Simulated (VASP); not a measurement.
OSZICAR of a VASP run on zinc-blende BN (space group F-43m) at ENCUT = 200 eV:

OSZICAR:
```
       N       E                     dE             d eps       ncg     rms          rms(c)
DAV:   1    -0.134029294203E+02   -0.13403E+02   -0.29045E+03   584   0.445E+02
DAV:   2    -0.182390886279E+02   -0.48362E+01   -0.47871E+01   656   0.527E+01
DAV:   3    -0.182465557109E+02   -0.74671E-02   -0.74671E-02   568   0.241E+00
DAV:   4    -0.182465582542E+02   -0.25433E-05   -0.25433E-05   568   0.353E-02
DAV:   5    -0.182465582560E+02   -0.18061E-08   -0.18062E-08   536   0.576E-04    0.793E+00
DAV:   6    -0.180249193151E+02    0.22164E+00   -0.20158E-01   480   0.285E+00    0.478E+00
DAV:   7    -0.179443264803E+02    0.80593E-01   -0.92928E-02   552   0.219E+00    0.825E-01
DAV:   8    -0.179426919553E+02    0.16345E-02   -0.62166E-03   544   0.528E-01    0.750E-02
DAV:   9    -0.179426864516E+02    0.55037E-05   -0.32139E-04   504   0.122E-01    0.226E-02
DAV:  10    -0.179426735944E+02    0.12857E-04   -0.41059E-05   480   0.405E-02    0.934E-03
DAV:  11    -0.179426723716E+02    0.12229E-05   -0.17841E-06   408   0.116E-02    0.989E-04
DAV:  12    -0.179426721350E+02    0.23655E-06   -0.58023E-08   232   0.170E-03
   1 F= -.17942672E+02 E0= -.17942672E+02  d E =-.319449E-26
```

Task: Which electronic solver shows in the log?

Result: It is blocked Davidson (ALGO = Normal, or the opening steps of other solvers). The INCAR had ALGO = Normal.

Task: Can the final energy be trusted as converged?

Result: Only for the electronic loop, which met its threshold. The energy is not converged in the basis: ENCUT = 200 eV is half the base run's 400 eV and too low for B and N. The run had EDIFF = 1E-6, NELM = 100 (PBEsol GGA, plane waves, VASP's PBE PAW potentials (set 64)).

The structure comes from a computed database's BN entry; how it stands against other phases isn't given here. The cell was scaled from the entry's and not relaxed. The run is one of a series of settings (ENCUT = 200 against the base run), some of them coarse on purpose.
